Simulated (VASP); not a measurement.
Cr (relaxed from the hcp structure, space group P6_3/mmc): computed properties

The numbers are results of r2SCAN meta-GGA, VASP's PBE PAW potentials (set 64) (plane waves; VASP 6.6.1), not measurements.

| Property | Value |
|---|---|
| space group | P6_3/mmc (194) |
| cell | a = b = 2.453 Å, c = 4.475 Å, α = β = 90.00°, γ = 120.00° |
| volume per atom | 11.66 Å³/atom |
| band gap (over mesh and band path) | none (metal, semimetal or under 0.01 eV) |
| density | 7.40 g/cm³ |

Cr is modelled in the hexagonal space group P6₃/mmc (No. 194), the hcp (Mg type) structure, Pearson symbol hP2. Lattice parameters: a = 2.453 Å, b = 2.453 Å, c = 4.475 Å, α = 90.00°, β = 90.00°, γ = 120.00°. Cr on 2c sees 6 Cr at 2.453 Å and 6 Cr at 2.648 Å (anticuboctahedral). (Neighbours: up to the widest gap in distance over summed covalent radii, below 1.35, at either atom.)

The structure was generated: Cr was put into the hcp type (P6_3/mmc), which isn't its stable phase (that is bcc). It was relaxed first. No magnetic moments were set, so antiferromagnetic order, which could change the cell, wasn't tested. Symmetry was kept, so distortions that lower it aren't found.
